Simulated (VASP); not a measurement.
These are PBEsol GGA, VASP's PBE PAW potentials (set 64) (plane waves; VASP) values and carry that method's errors. Each cell was relaxed at this level.

Task: Which of these has an unstable (imaginary) mode at Γ?
A) CrB, Cmcm (63)
B) BaTiO3, Pm-3m (221)
C) Zn2SeS, P-4m2 (115)
D) ZnCdSe2, P3m1 (156)

Result: B, BaTiO3, Pm-3m (221). Its optical Γ-point modes are 198i (×3), 178 (×3), 287 (×3), 464 (×3) cm⁻¹.
